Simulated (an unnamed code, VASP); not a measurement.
# AlN: VASP beside the unnamed code

Wanted: the spread between two codes on one cell, functional and k mesh. The cell is generated by rule, not measured, and may not be a known phase. The structure shown is the end of the unnamed-code relaxation below.

Method: plane waves, with VASP 6.6.1 beside it; PBEsol, in the unnamed code.

The structure was built from a prototype and need not be the compound's stable phase.

### Step 1. Set-up

The structure is tetragonal, space group I-4m2 (No. 119). The conventional cell has a = 3.217 Å, b = 3.217 Å, c = 4.167 Å, α = 90.00°, β = 90.00°, γ = 90.00°. Nearest to Al lie 4 N at 1.92 Å. Nearest to N lie 4 Al at 1.92 Å. Farther neighbours and most contacts between anions are not listed.

### Step 2. The unnamed code: relaxation, PBEsol

The unnamed code runs on its default PAW (the set named soft_2) files.

This run makes the geometry at which the two programs are then compared.

File input.yaml:

```yaml
crystal:
  lattice:
    - [3.217, 0.0, 0.0]
    - [0.0, 3.217, 0.0]
    - [0.0, 0.0, 4.2953324789]
  atoms:
    - { symbol: Al, position: [0.0, 0.0, 0.0] }
    - { symbol: "N", position: [0.5, 0.0, 0.25] }
    - { symbol: Al, position: [0.5, 0.5, 0.5] }
    - { symbol: "N", position: [0.0, 0.5, 0.75] }
kpoints:
  mp_grid: { grid: [8, 8, 6] }
scf:
  occupations: { method: fixed }
  max_iter: 120
hamiltonian:
  xc: pbesol
output: {}
relax:
  f_tol: 0.01
  max_steps: 40
  cell: { fix: [a, b, angles] }
```

Command:

```bash
$ dft run input.yaml --threads 4 --pin off --max-ram 10240MiB --backend cpu --events-out ev --progress --plain --runs-dir out
```

Numbers of over 12 decimals in the logs are rounded to 6 here.

Output:

```text
Engine: dft, aarch64-unknown-linux-gnu
Pseudopotentials: kind: paw
Pseudopotential: Al, paw, valence charge 3, recommended cutoff 420 eV (normal), Al.paw
Pseudopotential: N, paw, valence charge 5, recommended cutoff 420 eV (normal), N.paw
Functional definition: PBEsol
  exchange = pbesol_x
  correlation = pbesol_c
Crystal: 4 atoms, lattice volume = 44.453 Å³
Basis set: ecut = 420 eV, 855 PW (Γ), exchange–correlation on 48×48×60 points (8 copies of the dense FFT grid, shifted against one another)
Bands: 12, of which v1, the nominal top of the filled ones, is band 8 counted from 1 (7 counted from 0)
Symmetry: 16 space group operations
Space group: I-4m2 (ITA 119), of the structure as read, at distance tolerance 3.5e-5 Å
k-points: 60 of 384 (time reversal used)
Non-local potential: Al, projectors of the file, l = 0: 2, l = 1: 2, l = 2: 1
Non-local potential: N, projectors of the file, l = 0: 2, l = 1: 2, l = 2: 1
PAW form: soft (Blöchl's): semilocal exchange-correlation on the pseudo side does not see the compensation charge
PAW frozen core: Al, regenerated for the run's functional, and the local potential with it (the file was generated under x = pbe(κ = 0.804, μ = 0.219515), c = pbe(β = 0.066725))
PAW frozen core: N, regenerated for the run's functional, and the local potential with it (the file was generated under x = pbe(κ = 0.804, μ = 0.219515), c = pbe(β = 0.066725))
PAW one-centre angular grid: Al, 110 points (default); XC on 64 Gauss nodes
PAW one-centre angular grid: N, 110 points (default); XC on 64 Gauss nodes
Initial density: superposition of atomic densities (neutral atoms: chi_scale 0, normalization atom), corrected by the library's trained network
Initial wavefunctions: pseudopotential atomic-orbital guess
Functional: x = pbesol(κ = 0.804, μ = 0.123457), c = pbesol(β = 0.046)
SCF iter   1: F=—  HF=-1811.719024 eV  |F-HF|=—  |Δ(HF+E_count)|=         —  Δρ=9.91e-3  dr2=4.78e-2  ethr=1.77e-3  ⟨swp⟩=4.8  Hψ=3953  notcnv=0  defer=78
preconditioner: auto → none  [insulator: Δε(μ)=2.736 eV  Ē_g=12.486 eV  n_scr=6 (ndim 8)  ℏωp=22.3 eV  f_vac=0.000  ε∞_Penn≈4.2]
SCF iter   2: F=—  HF=-1811.708096 eV  |F-HF|=—  |Δ(HF+E_count)|=   1.09e-2  Δρ=4.67e-3  dr2=8.02e-3  ethr=2.99e-4  ⟨swp⟩=2.7  Hψ=1743  notcnv=0  defer=120
SCF iter   3: F=—  HF=-1811.705684 eV  |F-HF|=—  |Δ(HF+E_count)|=   2.41e-3  Δρ=6.05e-4  dr2=1.08e-4  ethr=5.01e-5  ⟨swp⟩=2.1  Hψ=1211  notcnv=0  defer=118
SCF iter   4: F=—  HF=-1811.705677 eV  |F-HF|=—  |Δ(HF+E_count)|=   7.16e-6  Δρ=5.89e-5  dr2=5.65e-7  ethr=6.74e-7  ⟨swp⟩=2.2  Hψ=1198  notcnv=0  defer=19
SCF iter   5: F=—  HF=-1811.705703 eV  |F-HF|=—  |Δ(HF+E_count)|=   2.61e-5  Δρ=8.52e-6  dr2=1.25e-8  ethr=3.53e-9  ⟨swp⟩=2.1  Hψ=1201  notcnv=0  defer=4
SCF iter   6: F=-1811.705703 eV  HF=-1811.705703 eV  |F-HF|=5.25e-11  |Δ(HF+E_count)|=   8.76e-9  Δρ=5.92e-7  dr2=5.48e-11  ethr=7.81e-11  ⟨swp⟩=1.7  Hψ=2159  notcnv=0
SCF 1 converged in 6 iterations: F = -1811.705703 eV  dr2 = 5.48e-11
  greatest PAW one-centre occupation: 0.782 electrons in one spin orbital (limit 2), on the N atom at site 3 (counted from 0), in its partial waves of l = 0
relax step   1: F+E_penalty+E_count = -1811.70570295 eV  Δ(F+E_penalty+E_count) = +0.000e0 eV  max|allowed force component| = 2.060e-16 eV/Å  Δτ_max = 0.0000 Å  P = -10.611 GPa  Ω = 44.453 Å³  fix = [a, b, alpha, beta, gamma]  reactions: a -12.780, b -12.780 GPa  (6 SCF iters, dr2 threshold 1.00e-7 eV, accepted)
[...]
relax step   3: F+E_penalty+E_count = -1811.73482918 eV  Δ(F+E_penalty+E_count) = -7.343e-3 eV  max|allowed force component| = 1.071e-16 eV/Å  Δτ_max = 0.0000 Å  P = -5.908 GPa  Ω = 43.172 Å³  energy of the carried Pulay correction = +4.043e-3 eV  fix = [a, b, alpha, beta, gamma]  reactions: a -8.858, b -8.858 GPa  (5 SCF iters, dr2 threshold 4.00e-7 eV, accepted)
[...]
relax step   4: F+E_penalty+E_count = -1811.73167931 eV  Δ(F+E_penalty+E_count) = +3.150e-3 eV  max|allowed force component| = 1.036e-16 eV/Å  Δτ_max = 0.0000 Å  P = -6.040 GPa  Ω = 43.172 Å³  fix = [a, b, alpha, beta, gamma]  reactions: a -8.945, b -8.945 GPa  stress off target by 2.30e-1 GPa on what of the cell is left free  SCF on the basis re-selected at this cell (its energy is not comparable with the rows above)  (5 SCF iters)
[...]
relax step   5: F+E_penalty+E_count = -1811.73186435 eV  Δ(F+E_penalty+E_count) = -1.850e-4 eV  max|allowed force component| = 1.106e-16 eV/Å  Δτ_max = 0.0000 Å  P = -5.858 GPa  Ω = 43.125 Å³  energy of the carried Pulay correction = +1.515e-4 eV  fix = [a, b, alpha, beta, gamma]  reactions: a -8.788, b -8.788 GPa  (4 SCF iters, dr2 threshold 1.32e-7 eV, accepted)
[...]
relax step   6: F+E_penalty+E_count = -1811.73171678 eV  Δ(F+E_penalty+E_count) = +1.476e-4 eV  max|allowed force component| = 1.145e-16 eV/Å  Δτ_max = 0.0000 Å  P = -5.861 GPa  Ω = 43.125 Å³  fix = [a, b, alpha, beta, gamma]  reactions: a -8.789, b -8.789 GPa  stress off target by 6.64e-3 GPa on what of the cell is left free  SCF on the basis re-selected at this cell (its energy is not comparable with the rows above)  (4 SCF iters)
basis re-selected at this cell: Δ(F+E_penalty+E_count) = +1.476e-4 eV, ΔP = -0.003 GPa vs the last step (what re-selecting the basis moved, of the pressure what is left beyond the Pulay correction that the steps carried, after the strain that the cell walked since its last selection, with what the two solves' SCF thresholds leave and, on support functions, any second-order correction that the steps lacked; it is no m [...]
SCF converged after 4 iterations
Free energy (F): -1811.731717 eV
Harris-Foulkes:  -1811.731717 eV  (|F-HF|=1.52e-11)
Internal energy: -1811.731717 eV  (E = F + TS)
E sigma→0 (E₀):  -1811.731717 eV
Fermi energy:    6.753845 eV
--- Per-component energies (eV) ---
  E_band       = 24.732807
  E_kinetic    = 314.388223
  E_local      = -448.321702  (includes V_loc(G=0)·N_el)
  E_nonlocal   = 110.764537
  E_hartree    = 153.854924
  E_xc         = -200.415757
  E_vxc        = -213.697141  (∫ρ·V_xc dr)
  E_paw        = -1155.027119  (= ΣΔE_a)
  E_vpaw       = -46.111031  (= ΣTr[D̂ρ^β])
  E_aug_tail   = 0.000187  (compensation charges beyond the density's cutoff)
  E_ewald      = -587.069485
  E_core_change = 0.094476  (= ΣΔE_core)
  E_smearing   = -0.000000  (= −TS)
  E_closure    = -0.000000  (closes the sum)
  Σ components = -1811.731717   (vs F -1811.731717, Δ=0.00e0)
--- Forces (eV/Å), atoms counted from 1 ---
  atom   1  Al     0.00000000    -0.00000000     0.00000000
  atom   2  N     -0.00000000     0.00000000     0.00000000
  atom   3  Al     0.00000000    -0.00000000    -0.00000000
  atom   4  N     -0.00000000     0.00000000    -0.00000000
  max |Σ_I F_I| component: 2.43e-16 eV/Å
--- Stress (GPa, compression-positive) ---
       -8.788726       0.000000       0.000000
        0.000000      -8.788726       0.000000
        0.000000       0.000000      -0.006644
  P = ⅓ Tr σ = -5.8614 GPa (-58.614 kbar)
--- Relaxed structure (4 steps of the walk, 4 accepted, 2 SCFs on fresh bases) ---
  F+E_penalty+E_count = -1811.73171678 eV   max|allowed force component| = 1.145e-16 eV/Å   (the final SCF, on the basis selected at the relaxed cell)
  cell:  # Å, volume = 43.1249 Å³
    - [3.217, 0, 0]
    - [0, 3.217, 0]
    - [0, 0, 4.167025]
  atoms:
    - { symbol: Al, position: [0, 0, 0] }
    - { symbol: N, position: [0.5, 0, 0.250000] }
    - { symbol: Al, position: [0.5, 0.5, 0.500000] }
    - { symbol: N, position: [0, 0.5, 0.750000] }
```

Run time: 3.3 s. Hardware: 4 threads of Arm Neoverse V2, shared host; peak memory 0.34 GiB.

The column dr2 measures how far the density is from self-consistency, as an energy; F and HF (Harris–Foulkes) agree once it is small.

### Step 3. VASP: single point, PBEsol

The same cell, functional and mesh now go to VASP, with its own data sets.

Lines of VASP's logs that name or quote its potential files are left out.

File INCAR:

```
SYSTEM = AlN
PREC = Accurate
ENCUT = 600
EDIFF = 1E-06
NELM = 120
ISMEAR = 0
SIGMA = 0.01
LREAL = .FALSE.
ALGO = Normal
GGA = PS
NBANDS = 14
LORBIT = 11
LWAVE = .FALSE.
LCHARG = .FALSE.
ISIF = 2
LASPH = .TRUE.
GGA_COMPAT = .FALSE.
EFERMI = MIDGAP
```

File POSCAR:

```
AlN
1.0
    3.2170000000      0.0000000000      0.0000000000
    0.0000000000      3.2170000000      0.0000000000
    0.0000000000      0.0000000000      4.1670247487
Al N
2 2
Direct
    0.0000000000      0.0000000000      0.0000000000
    0.5000000000      0.5000000000      0.5000000000
    0.5000000000      0.0000000000      0.2500000000
    0.0000000000      0.5000000000      0.7500000000
```

File KPOINTS:

```
Automatic mesh
0
Gamma
8 8 6
0 0 0
```

Potentials, in the order of the species: Al and N (PBE family, release 64).

Command:

```bash
$ mpirun -np 1 vasp_std
```

Output:

```text
[banner, memory and clock lines left out]
running    1 mpi-ranks, on    1 nodes
 distrk:  each k-point on    1 cores,    1 groups
 distr:  one band on    1 cores,    1 groups

 POSCAR found type information on POSCAR AlN
 POSCAR found :  2 types and       4 ions
|                                                                             |
|               ----> ADVICE to this user running VASP <----                  |
|                                                                             |
|     You enforced a specific xc type in the INCAR file but a different       |
|     [... a line on the potential file left out ...]
|     I HOPE YOU KNOW WHAT YOU ARE DOING!                                     |
|                                                                             |

 LDA part: xc-table for (Slater+PW92), standard interpolation
 POSCAR, INCAR and KPOINTS ok, starting setup
 FFT: planning ... GRIDC
 FFT: planning ... GRID_SOFT
 FFT: planning ... GRID
 WAVECAR not read
 entering main loop
       N       E                     dE             d eps       ncg     rms          rms(c)
DAV:   1     0.493374119020E+02    0.49337E+02   -0.77923E+03  1688   0.111E+03
DAV:   2    -0.312654903331E+02   -0.80603E+02   -0.73387E+02  2308   0.226E+02
DAV:   3    -0.354120761509E+02   -0.41466E+01   -0.41281E+01  2322   0.534E+01
DAV:   4    -0.354433726616E+02   -0.31297E-01   -0.31294E-01  1842   0.516E+00
DAV:   5    -0.354437951711E+02   -0.42251E-03   -0.42246E-03  2304   0.587E-01    0.114E+01
DAV:   6    -0.311686245829E+02    0.42752E+01   -0.12007E+01  2136   0.265E+01    0.409E+00
DAV:   7    -0.311694847607E+02   -0.86018E-03   -0.70370E-01  1800   0.610E+00    0.279E+00
DAV:   8    -0.311366315944E+02    0.32853E-01   -0.95214E-02  1926   0.296E+00    0.639E-01
DAV:   9    -0.311302858339E+02    0.63458E-02   -0.20153E-02  2190   0.110E+00    0.264E-01
DAV:  10    -0.311306338465E+02   -0.34801E-03   -0.17815E-03  2028   0.318E-01    0.177E-01
DAV:  11    -0.311305309226E+02    0.10292E-03   -0.19598E-04  2136   0.111E-01    0.366E-02
DAV:  12    -0.311305294720E+02    0.14506E-05   -0.56803E-06  2058   0.224E-02    0.829E-03
DAV:  13    -0.311305287748E+02    0.69723E-06   -0.39287E-06  1980   0.158E-02
   1 F= -.31130529E+02 E0= -.31130529E+02  d E =0.000000E+00
```

OUTCAR, selected parts (step 3):

```text
ion  position               nearest neighbor table
   1  0.000  0.000  0.000-   3 1.92   4 1.92   4 1.92   3 1.92   2 3.08   2 3.08   2 3.08   2 3.08
                             2 3.08   2 3.08   2 3.08   2 3.08
   2  0.500  0.500  0.500-   3 1.92   4 1.92   3 1.92   4 1.92   1 3.08   1 3.08   1 3.08   1 3.08
                             1 3.08   1 3.08   1 3.08   1 3.08
   3  0.500  0.000  0.250-   1 1.92   2 1.92   2 1.92   1 1.92
   4  0.000  0.500  0.750-   1 1.92   2 1.92   1 1.92   2 1.92

  LATTYP: Found a simple tetragonal cell.
 ALAT       =     3.2170000000
 C/A-ratio  =     1.2953138790

 Subroutine GETGRP returns: Found  8 space group operations
 (whereof  8 operations were pure point group operations)

The static configuration has the point symmetry D_2d.

 Found     60 irreducible k-points:

   k-points           NKPTS =     60   k-points in BZ     NKDIM =     60   number of bands    NBANDS=     14

   dimension x,y,z NGX =    28 NGY =   28 NGZ =   36
   dimension x,y,z NGXF=    56 NGYF=   56 NGZF=   72

   ENCUT  =  600.0 eV  44.10 Ry    6.64 a.u.   6.43  6.43  8.32*2*pi/ulx,y,z

   NELECT =      16.0000    total number of electrons

 k-points in reciprocal lattice and weights: Automatic mesh
   0.00000000  0.00000000  0.00000000       0.003
   0.12500000  0.00000000  0.00000000       0.010
   0.25000000  0.00000000  0.00000000       0.010
   0.37500000  0.00000000  0.00000000       0.010
   0.50000000  0.00000000  0.00000000       0.005
   0.12500000  0.12500000  0.00000000       0.010
   0.25000000  0.12500000  0.00000000       0.021
   0.37500000  0.12500000  0.00000000       0.021
   0.50000000  0.12500000  0.00000000       0.010
[...]
0.50000000  0.37500000  0.50000000       0.010
   0.50000000  0.50000000  0.50000000       0.003

 average (electrostatic) potential at core
       1 -71.8108       2 -71.8108       3 -60.3708       4 -60.3708

 E-fermi :   7.1807

 k-point     1 :       0.0000    0.0000    0.0000
  band No.  band energies     occupation
    ...
      4       3.3674      2.00000
      5       3.3674      2.00000
      6       5.4879      2.00000
      7       5.4879      2.00000
      8       5.7937      2.00000
      9       8.5677      0.00000
     10       9.3860      0.00000
     11      12.9435      0.00000
     12      17.6655      0.00000
     13      17.7758      0.00000
    ...

 k-point     2 :       0.1250    0.0000    0.0000
  band No.  band energies     occupation
    ...
      4       2.8188      2.00000
      5       3.4735      2.00000
      6       4.7686      2.00000
      7       5.4593      2.00000
      8       5.6266      2.00000
      9       9.1016      0.00000
     10      10.0598      0.00000
     11      13.4705      0.00000
     12      17.3540      0.00000
     13      17.8393      0.00000
    ...

 k-point     3 :       0.2500    0.0000    0.0000
  band No.  band energies     occupation
    ...
      4       2.0333      2.00000
      5       3.4406      2.00000
      6       3.7737      2.00000
      7       5.1343      2.00000
      8       5.3456      2.00000
      9      10.1731      0.00000
     10      11.2991      0.00000
     11      14.5387      0.00000
     12      16.4563      0.00000
     13      17.4770      0.00000
    ...

  Total       -2.4145813     -2.4145813     -0.0455580      0.0000000      0.0000000      0.0000000
  in kB      -89.7065624    -89.7065624     -1.6925730      0.0000000      0.0000000      0.0000000
  external PRESSURE =     -60.3685660 kB  Pullay stress =       0.0000000 kB

  energy-cutoff  :      600.00
  volume of cell :       43.12
      direct lattice vectors                 reciprocal lattice vectors
     3.217000000  0.000000000  0.000000000     0.310848617  0.000000000  0.000000000
     0.000000000  3.217000000  0.000000000     0.000000000  0.310848617  0.000000000
     0.000000000  0.000000000  4.167024749     0.000000000  0.000000000  0.239979376

 POSITION                                       TOTAL-FORCE (eV/Angst)
 -----------------------------------------------------------------------------------
      0.00000      0.00000      0.00000        -0.000000      0.000000     -0.000000
      1.60850      1.60850      2.08351         0.000000      0.000000     -0.000000
      1.60850      0.00000      1.04176        -0.000000     -0.000000      0.000000
      0.00000      1.60850      3.12527        -0.000000     -0.000000      0.000000
 -----------------------------------------------------------------------------------
    total drift:                                0.000000     -0.000000      0.000000

  FREE ENERGIE OF THE ION-ELECTRON SYSTEM (eV)
  ---------------------------------------------------
  free  energy   TOTEN  =       -31.1305287748 eV

  energy  without entropy=      -31.1305287748  energy(sigma->0) =      -31.13052877

 total charge
# of ion       s       p       d       tot
------------------------------------------
    1        0.365   0.427   0.000   0.792
    2        0.365   0.427   0.000   0.792
    3        1.213   2.586   0.000   3.800
    4        1.213   2.586   0.000   3.800
--------------------------------------------------
tot          3.156   6.027   0.000   9.183

[... 3 further parts left out ...]
```

The run ends at a pressure of -6.04 GPa.

### Step 4. Differences

Known differences besides the potentials themselves: fixed occupations in the unnamed code, narrow Gaussian smearing in VASP; the cutoff is 420 eV in the unnamed code and 600 eV in VASP; the unnamed code makes its cores anew for this functional, VASP keeps those of its PBE data sets; the unnamed code's pressure holds a Pulay correction, VASP's none. Total energies have different zeros and are not compared.

Compared:

| quantity | unnamed code | VASP | difference |
| --- | --- | --- | --- |
| pressure (GPa) | -5.86 | -6.04 | +0.18 |
| gap on the k mesh (eV) | 2.783 | 2.774 | +0.009 |

A gap on the mesh is an upper bound, since the band edges may lie between its points.

### Step 5. Summary of results

| Item | Value |
| --- | --- |
| difference in gap on the k mesh (single point, PBEsol) | 0.0086 eV |

What this shows: The difference in gap on the k mesh is 0.0086 eV (single point, PBEsol), within the 0.08 eV picked in this series as the mark of a large difference. How closely two codes agree says nothing of how well the functional describes the real material.

[Lines on the potential files, build, host, timing and source positions are cut from VASP's logs without a mark.]

[Logs are printed without paths, hosts, clocks, repeated set-up lines and the standing remarks that a program may print on its own settings, such as how far it seeks lower states.]

[Hosts, paths, dates, database ids (printed as entryN), source tags and the programs' standing remarks are cut or masked in the printed files.]

[VASP runs that did not converge can be left out without a line of their own.]
